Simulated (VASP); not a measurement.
A cell of MgO (rock salt) near equilibrium:

```
CELL_PARAMETERS angstrom
      0.00000     2.12345     2.12345
      2.12345     0.00000     2.12345
      2.12345     2.12345     0.00000
ATOMIC_POSITIONS crystal
  Mg 0.00000 0.00000 0.00000
  O  0.50000 0.50000 0.50000
```

Calculation: PBE GGA, VASP's PBE PAW potentials (set 64) (plane waves; VASP).

```
run               ΔE (meV/atom)    σxx    σyy    σzz  largest shear component, with its sign (GPa)  gap (eV)
----------------  -------------  -----  -----  -----  --------------------------------------------  --------
as it is                    0.0  -0.24  -0.24  -0.24                                          0.00      4.49
after one change            0.1  -0.24  -0.24  -0.24                                          0.72      4.47
```
Stress is in GPa, positive when the cell is compressed; gaps are those on the k-mesh, and 0.00 means metallic.

Question: What was changed between the two runs?
A. isotropic strain of -1.5 %
B. shear strain γ_yz = -0.5 %
C. shear strain γ_yz = -1.0 %
D. biaxial strain of -3.0 % in the yz plane

Answer: B, shear strain γ_yz = -0.5 %

The compound is MgO in the rock salt structure.
